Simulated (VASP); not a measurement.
Computed with modified Becke-Johnson potential (mBJ), VASP's PBE PAW potentials (set 64) (plane waves; VASP 6.6.1).

A VASP calculation is set up with these files.

File KPOINTS:
```
Automatic
0
Gamma
 9 9 6
0 0 0
```

**KPOINTS_OPT**
```
k-points along high-symmetry lines
15
Line-mode
Reciprocal
  0.000000   0.000000   0.000000 ! GAMMA
  0.500000   0.500000   0.000000 ! S

  0.000000   0.000000   0.000000 ! GAMMA
  0.000000   0.000000   0.500000 ! Z

  0.000000   0.000000   0.000000 ! GAMMA
  0.500000   0.000000   0.000000 ! X

  0.000000   0.000000   0.000000 ! GAMMA
  0.000000   0.500000   0.000000 ! Y

  0.000000   0.000000   0.000000 ! GAMMA
  0.500000   0.000000   0.500000 ! U

  0.000000   0.000000   0.000000 ! GAMMA
  0.000000   0.500000   0.500000 ! T

  0.500000   0.500000   0.000000 ! S
  0.500000   0.500000   0.500000 ! R

  0.000000   0.000000   0.500000 ! Z
  0.500000   0.500000   0.500000 ! R
```

**INCAR**
```
# general
SYSTEM   =  C
PREC     =  Accurate
ENCUT    =  520
LREAL    =  .False.
LASPH    =  .True.

# electronic loop
EDIFF    =  1E-6
NELM     =  200
ALGO     =  Normal
LMIXTAU  =  .True.

# smearing
ISMEAR   =  0
SIGMA    =  0.05

# functional
METAGGA  =  MBJ

# ions
ISIF     =  0

# output
LWAVE    =  .False.
LCHARG   =  .False.
LORBIT   =  11
```

### POSCAR
```
C
1
    2.5403156900     0.0000000000     0.0000000000
    0.0000000000     2.5403156900     0.0000000000
    0.0000000000     0.0000000000     3.5446835113
C
4
Direct
  0.0000000000   0.0000000000   0.0000000000
  0.5000000000   0.0000000000   0.2500000000
  0.5000000000   0.5000000000   0.5000000000
  0.0000000000   0.5000000000   0.7500000000
```

POTCAR, in this order: C (PBE.64 set). Program: vasp_std. Read from the step before: WAVECAR.

Output

### OSZICAR
```
       N       E                     dE             d eps       ncg     rms          rms(c)
DAV:   1    -0.466057172841E+01   -0.46606E+01   -0.20088E+00  1440   0.161E+01    0.107E+00
DAV:   2    -0.522703829712E+01   -0.56647E+00   -0.42189E+00  1440   0.247E+01    0.392E+00
DAV:   3    -0.558845816282E+01   -0.36142E+00   -0.88737E-02  1800   0.305E+00    0.457E+00
DAV:   4    -0.454976860905E+01    0.10387E+01   -0.74867E-02  1456   0.292E+00    0.314E+00
DAV:   5    -0.359146767791E+01    0.95830E+00   -0.50957E-02  1556   0.197E+00    0.114E+00
DAV:   6    -0.314177375445E+01    0.44969E+00   -0.98173E-03  1660   0.116E+00    0.444E-01
DAV:   7    -0.280528729027E+01    0.33649E+00   -0.68713E-03  1512   0.916E-01    0.166E-01
DAV:   8    -0.263765142275E+01    0.16764E+00   -0.50088E-03  1552   0.787E-01    0.971E-02
DAV:   9    -0.268983175504E+01   -0.52180E-01   -0.80259E-04  1724   0.379E-01    0.112E-01
DAV:  10    -0.267958173774E+01    0.10250E-01   -0.81057E-05  1604   0.117E-01    0.848E-02
DAV:  11    -0.266078765945E+01    0.18794E-01   -0.84874E-05  1624   0.768E-02    0.198E-02
DAV:  12    -0.265570762161E+01    0.50800E-02   -0.17107E-05  1724   0.486E-02    0.937E-03
DAV:  13    -0.265543567191E+01    0.27195E-03   -0.46175E-07   996   0.102E-02    0.644E-03
DAV:  14    -0.265360603501E+01    0.18296E-02   -0.36843E-07   904   0.779E-03    0.423E-03
DAV:  15    -0.265546729445E+01   -0.18613E-02   -0.29210E-07   864   0.629E-03    0.425E-04
DAV:  16    -0.265517812912E+01    0.28917E-03   -0.10923E-07   832   0.371E-03    0.663E-04
DAV:  17    -0.265577618676E+01   -0.59806E-03   -0.12361E-08   832   0.120E-03    0.189E-04
DAV:  18    -0.265574386523E+01    0.32322E-04   -0.11630E-08   816   0.128E-03    0.201E-04
DAV:  19    -0.265586072311E+01   -0.11686E-03   -0.16041E-09   820   0.452E-04    0.284E-05
DAV:  20    -0.265585041354E+01    0.10310E-04   -0.68508E-10   796   0.299E-04    0.516E-05
DAV:  21    -0.265587048295E+01   -0.20069E-04   -0.64266E-11   796   0.952E-05    0.128E-05
DAV:  22    -0.265586906914E+01    0.14138E-05   -0.28308E-11   788   0.638E-05    0.364E-06
DAV:  23    -0.265587371356E+01   -0.46444E-05   -0.11889E-11   788   0.393E-05    0.133E-05
DAV:  24    -0.265587271233E+01    0.10012E-05   -0.77314E-13   772   0.118E-05    0.112E-05
DAV:  25    -0.265586922107E+01    0.34913E-05   -0.64103E-13   780   0.100E-05    0.393E-06
DAV:  26    -0.265586755010E+01    0.16710E-05   -0.12059E-12   780   0.542E-06    0.195E-06
DAV:  27    -0.265586629558E+01    0.12545E-05    0.35067E-13   780   0.427E-06    0.409E-07
DAV:  28    -0.265586598034E+01    0.31524E-06    0.12718E-13   780   0.331E-06
   1 F= -.26558660E+01 E0= -.26558660E+01  d E =-.110139E-17
       N       E                     dE             ncg
       N       E                     dE             ncg
```

File OUTCAR:
```
------------------------ aborting loop because EDIFF is reached ----------------------------------------
  volume of cell :       22.87
      direct lattice vectors                 reciprocal lattice vectors
     2.540315690  0.000000000  0.000000000     0.393651861  0.000000000  0.000000000
     0.000000000  2.540315690  0.000000000     0.000000000  0.393651861  0.000000000
     0.000000000  0.000000000  3.544683511     0.000000000  0.000000000  0.282112633
 POSITION                                       TOTAL-FORCE (eV/Angst)
 -----------------------------------------------------------------------------------
      0.00000      0.00000      0.00000         0.000000      0.000000     -0.000000
      1.27016      0.00000      0.88617        -0.000000      0.000000     -0.000000
      1.27016      1.27016      1.77234         0.000000     -0.000000     -0.000000
      0.00000      1.27016      2.65851        -0.000000     -0.000000      0.000000
 -----------------------------------------------------------------------------------
    total drift:                                0.000000      0.000000      0.000000
  FREE ENERGIE OF THE ION-ELECTRON SYSTEM (eV)
  ---------------------------------------------------
  free  energy   TOTEN  =        -2.6558659803 eV

  energy  without entropy=       -2.6558659803  energy(sigma->0) =       -2.65586598

     CMBJ =    1.0000

     CMBJA=   -0.0120

     CMBJB=    1.0230

     CMBJE=    0.5000

    CMBJ =    1.2745

 total charge

# of ion       s       p       d       tot
------------------------------------------
    1        0.868   1.723   0.000   2.591
    2        0.868   1.723   0.000   2.591
    3        0.868   1.723   0.000   2.591
    4        0.868   1.723   0.000   2.591
--------------------------------------------------
tot          3.471   6.892   0.000  10.362
```
(Selected blocks of OUTCAR.)

### OUTCAR
```
 val. band max:        9.4794707105   @ k =   0.0000   0.0000   0.0000

 cond. band min:      14.0932121366   @ k =   0.0000   0.0000   0.3333


 Fermi energy:         9.7605207543

 k-point     1 :       0.0000    0.0000    0.0000
  band No.  band energies     occupation
      1     -12.2836      2.00000
      2      -3.4830      2.00000
      3      -3.4830      2.00000
      4       3.1208      2.00000
      5       3.1208      2.00000
      6       9.2609      2.00000
      7       9.2609      2.00000
      8       9.4795      2.00000
      9      14.7095      0.00000
     10      14.7095      0.00000
     11      15.8249      0.00000
     12      15.9880      0.00000

 k-point     2 :       0.1111    0.0000    0.0000
  band No.  band energies     occupation
      1     -12.0583      2.00000
      2      -3.4697      2.00000
      3      -3.2772      2.00000
      4       2.1851      2.00000
      5       3.3056      2.00000
      6       8.1535      2.00000
      7       8.6756      2.00000
      8       9.1202      2.00000
      9      14.9001      0.00000
     10      16.2248      0.00000
     11      16.2417      0.00000
     12      16.6027      0.00000

 k-point     3 :       0.2222    0.0000    0.0000
  band No.  band energies     occupation
      1     -11.3863      2.00000
      2      -3.7515      2.00000
      3      -2.6605      2.00000
      4       0.7042      2.00000
      5       3.8452      2.00000
      6       5.9526      2.00000
      7       6.8910      2.00000
      8       8.6761      2.00000
      9      15.4592      0.00000
     10      16.9292      0.00000
     11      17.9698      0.00000
     12      18.0044      0.00000

 k-point     4 :       0.3333    0.0000    0.0000
  band No.  band energies     occupation
      1     -10.2814      2.00000
      2      -5.0490      2.00000
      3      -1.6406      2.00000
      4       0.4575      2.00000
      5       3.6474      2.00000
      6       4.6903      2.00000
...
```

mBJ is a potential without an energy functional, so only the levels count.

The compound is C in the diamond structure. This cell is a film held at an in-plane strain of +1 % and +1 %.
